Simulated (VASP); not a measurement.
ZnO (wurtzite) is relaxed at rising pressure, each step from the one before. Symmetry mostly holds the structure type, and other phases were not tried. The mesh follows the cell, and a change of mesh leaves a small step in the series.

Space group P6₃mc (No. 186); a = b = 3.238 Å, c = 5.224 Å, α = β = 90.00°, γ = 120.00°

| atom | site | symmetry | x | y | z |
|---|---|---|---|---|---|
| Zn | 2b | 3m. | 0.3333 | 0.6667 | 0.0015 |
| O | 2b | 3m. | 0.3333 | 0.6667 | 0.3805 |

Level of theory: PBEsol GGA, VASP's PBE PAW potentials (set 64) (plane waves; VASP). Run with 620 eV cut-off, 8×8×4 Γ-centred mesh, Gaussian smearing of 0.050 eV, potentials Zn O.

```csv
P (GPa),V (Å³/atom),H − H(0) (eV/atom),space group,k-mesh
0,11.86,0.000,P6_3mc,8×8×4
5,___,___,P6_3mc,8×8×5
10,11.15,0.718,P6_3mc,8×8×5
20,10.64,1.398,P6_3mc,8×8×5
30,___,___,P6_3mc,8×8×5
45,9.71,2.982,P6_3mc,8×8×5
```

### Question
Some entries are withheld; supply them.

### Answer

- 30, V (Å³/atom): 10.22
- 30, H − H(0) (eV/atom): 2.049
- 5, V (Å³/atom): 11.47
- 5, H − H(0) (eV/atom): 0.364

Pressures at which the relaxation failed are left out.

The compound is ZnO in the wurtzite structure.
